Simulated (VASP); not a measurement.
A 71-atom supercell of GaN (wurtzite) holds N vacancy in charge state +0. It is relaxed twice, with the total moment held at 1 and at 3 μB. Method: PBE GGA, VASP's PBE PAW potentials (set 64) (plane waves; VASP). Settings: PREC = Normal, LREAL = Auto, ISYM = 0, EDIFF = 1E-5, 400 eV cut-off, 1×1×1 Γ-centred mesh, Gaussian smearing of 0.050 eV, potentials Ga N.

The supercell is sampled at Γ alone, which is coarse: total energies, pressure and levels can be off, energies of defects by several tenths of an eV.

Task: Which spin state lies lower, and by how much?

Result: The state with 1 μB lies lower, by 2.52 eV.

The cell is a supercell with a defect, built from GaN (wurtzite).
